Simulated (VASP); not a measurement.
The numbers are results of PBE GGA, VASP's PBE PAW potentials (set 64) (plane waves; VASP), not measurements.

The input files of a VASP run:

**POSCAR**
```
ZrO2(110) slab
1
    3.6192623179     0.0000000000     0.0000000000
    0.0000000000     5.1184091678     0.0000000000
    0.0000000000     0.0000000000    25.9415064819
Zr O
6 12
Direct
  0.0000000000   0.0000000000   0.3346134657
  0.5000000000   0.5000000000   0.3850471999
  0.0000000000   0.0000000000   0.4711076357
  0.5000000000   0.5000000000   0.5288923643
  0.0000000000   0.0000000000   0.6149528001
  0.5000000000   0.5000000000   0.6653865343
  0.5000000000   0.2401065994   0.3232045074
  0.0000000000   0.2535491173   0.3945019317
  0.0000000000   0.7464508827   0.3945019317
  0.5000000000   0.7598934006   0.3232045074
  0.5000000000   0.2480575127   0.4646820897
  0.0000000000   0.2519424873   0.5353179103
  0.0000000000   0.7480575127   0.5353179103
  0.5000000000   0.7519424873   0.4646820897
  0.5000000000   0.2464508827   0.6054980683
  0.0000000000   0.2598934006   0.6767954926
  0.0000000000   0.7401065994   0.6767954926
  0.5000000000   0.7535491173   0.6054980683
```

### INCAR
```
EDIFF  =  1E-6
LDIPOL  =  .TRUE.
PREC  =  Normal
LORBIT  =  11   # lm-projected
LWAVE  =  .FALSE.
NELM  =  100
ENCUT  =  450   # plane-wave cut-off (eV)
LASPH  =  .TRUE.
LREAL  =  Auto
SIGMA  =  0.05   # width (eV)
LCHARG  =  .FALSE.
ISMEAR  =  0   # Gaussian
LMAXMIX  =  4
DIPOL  =  0.5 0.5 0.5
SYSTEM  =  ZrO2(110) slab
ALGO  =  Normal   # blocked Davidson
NELMIN  =  4
IDIPOL  =  3
LVHAR  =  .TRUE.
GGA  =  PE
```

### KPOINTS
```
Automatic mesh
0
gamma
  6 4 1
```

POTCAR, in this order: Zr_sv O (PBE.64 set). Program: vasp_std. Read from the step before: WAVECAR.

The resulting files:

### OSZICAR
```
       N       E                     dE             d eps       ncg     rms          rms(c)
DAV:   1    -0.168826649812E+03   -0.16883E+03   -0.10326E-04  2864   0.562E-02    0.175E-02
DAV:   2    -0.168826638417E+03    0.11395E-04   -0.63931E-05  2734   0.397E-02    0.377E-03
DAV:   3    -0.168826638381E+03    0.36205E-07   -0.61969E-06  2010   0.104E-02    0.310E-03
DAV:   4    -0.168826638229E+03    0.15220E-06   -0.13326E-06  1232   0.489E-03
   1 F= -.16882664E+03 E0= -.16882664E+03  d E =-.223788E-12
```

File OUTCAR:
```
------------------------ aborting loop because EDIFF is reached ----------------------------------------
  FORCE on cell =-STRESS in cart. coord.  units (eV):
  Direction    XX          YY          ZZ          XY          YZ          ZX
  --------------------------------------------------------------------------------------
  Total      -13.2919605      5.5202517     -1.4927345      0.0000000      0.0000000      0.0000000
  in kB      -44.3148589     18.4042958     -4.9767166      0.0000000      0.0000000      0.0000000
  external PRESSURE =     -10.2957599 kB  Pullay stress =       0.0000000 kB
  volume of cell :      480.56
      direct lattice vectors                 reciprocal lattice vectors
     3.619262318  0.000000000  0.000000000     0.276299398  0.000000000  0.000000000
     0.000000000  5.118409168  0.000000000     0.000000000  0.195373204  0.000000000
     0.000000000  0.000000000 25.941506482     0.000000000  0.000000000  0.038548262
 POSITION                                       TOTAL-FORCE (eV/Angst)
 -----------------------------------------------------------------------------------
      0.00000      0.00000      8.68038        -0.000000      0.000000      0.003329
      1.80963      2.55920      9.98870        -0.000000      0.000000      0.000374
      0.00000      0.00000     12.22124        -0.000000      0.000000      0.013389
      1.80963      2.55920     13.72026        -0.000000      0.000000     -0.013389
      0.00000      0.00000     15.95280        -0.000000      0.000000     -0.000374
      1.80963      2.55920     17.26113        -0.000000      0.000000     -0.003329
      1.80963      1.22896      8.38441        -0.000000      0.004145     -0.002145
      0.00000      1.29777     10.23397        -0.000000      0.010083     -0.001621
      0.00000      3.82064     10.23397        -0.000000     -0.010083     -0.001621
      1.80963      3.88945      8.38441        -0.000000     -0.004145     -0.002145
      1.80963      1.26966     12.05455         0.000000     -0.006641      0.006144
      0.00000      1.28954     13.88695        -0.000000      0.006641     -0.006144
      0.00000      3.82886     13.88695         0.000000     -0.006641     -0.006144
      1.80963      3.84875     12.05455        -0.000000      0.006641      0.006144
      1.80963      1.26144     15.70753        -0.000000     -0.010083      0.001621
      0.00000      1.33024     17.55709        -0.000000     -0.004145      0.002145
      0.00000      3.78817     17.55709        -0.000000      0.004145      0.002145
      1.80963      3.85697     15.70753        -0.000000      0.010083      0.001621
 -----------------------------------------------------------------------------------
    total drift:                                0.000000      0.000000     -0.000000
  FREE ENERGIE OF THE ION-ELECTRON SYSTEM (eV)
  ---------------------------------------------------
  free  energy   TOTEN  =      -168.8266382289 eV

  energy  without entropy=     -168.8266382289  energy(sigma->0) =     -168.82663823

 total charge

# of ion       s       p       d       tot
------------------------------------------
    1        2.181   6.032   1.453   9.666
    2        2.168   6.041   1.347   9.557
    3        2.168   6.044   1.326   9.538
    4        2.168   6.044   1.326   9.538
    5        2.168   6.041   1.347   9.557
    6        2.181   6.032   1.453   9.666
    7        1.575   3.475   0.000   5.050
    8        1.578   3.535   0.000   5.113
    9        1.578   3.535   0.000   5.113
   10        1.575   3.475   0.000   5.050
   11        1.574   3.520   0.000   5.095
   12        1.574   3.520   0.000   5.095
   13        1.574   3.520   0.000   5.095
   14        1.574   3.520   0.000   5.095
   15        1.578   3.535   0.000   5.113
   16        1.575   3.475   0.000   5.050
   17        1.575   3.475   0.000   5.050
   18        1.578   3.535   0.000   5.113
--------------------------------------------------
tot         31.943  78.356   8.252 118.551
```
(Selected blocks of OUTCAR.)

**OUTCAR**
```
 val. band max:        0.0389032430   @ k =   0.0000   0.0000   0.0000

 cond. band min:       3.0590711487   @ k =   0.1667   0.0000   0.0000


 Fermi energy:         0.2789996317

 k-point     1 :       0.0000    0.0000    0.0000
  band No.  band energies     occupation
      1     -48.4402      2.00000
      2     -48.4400      2.00000
      3     -48.3265      2.00000
      4     -48.3164      2.00000
      5     -48.3115      2.00000
      6     -48.2741      2.00000
      7     -26.9829      2.00000
      8     -26.9607      2.00000
      9     -26.8470      2.00000
     10     -26.8456      2.00000
     11     -26.7244      2.00000
     12     -26.5199      2.00000
     13     -26.4715      2.00000
     14     -26.4039      2.00000
     15     -26.3738      2.00000
     16     -26.3705      2.00000
     17     -26.3146      2.00000
     18     -26.2721      2.00000
     19     -26.2717      2.00000
     20     -26.2456      2.00000
     21     -26.1844      2.00000
     22     -26.1833      2.00000
     23     -26.1831      2.00000
     24     -26.1433      2.00000
     25     -18.1792      2.00000
     26     -17.8651      2.00000
     27     -17.2267      2.00000
     28     -16.9445      2.00000
     29     -16.8411      2.00000
     30     -16.8194      2.00000
     31     -16.7102      2.00000
     32     -16.6963      2.00000
     33     -16.1528      2.00000
     34     -16.0909      2.00000
     35     -15.7768      2.00000
     36     -15.7699      2.00000
     37      -5.8936      2.00000
     38      -5.6119      2.00000
     39      -5.3026      2.00000
     40      -5.1544      2.00000
     41      -5.0596      2.00000
     42      -5.0383      2.00000
     43      -4.8959      2.00000
     44      -4.4257      2.00000
     45      -4.4117      2.00000
     46      -4.3954      2.00000
     47      -4.0823      2.00000
     48      -3.6682      2.00000
     49      -3.6272      2.00000
     50      -3.4364      2.00000
     51      -3.4311      2.00000
...
```

This is a single-point run with atoms and cell held fixed, and its electronic steps converged.  At this cut-off the stress carries a Pulay error, which pulls relaxed volumes low.

The cell is a thin slab with vacuum, built from ZrO2 (fluorite, the high-temperature cubic form, which is unstable at 0 K; the monoclinic form is the stable one): (110) face. Its atoms are displaced from the ideal fluorite sites, with the Zr layers unevenly spaced even in the middle of the slab.
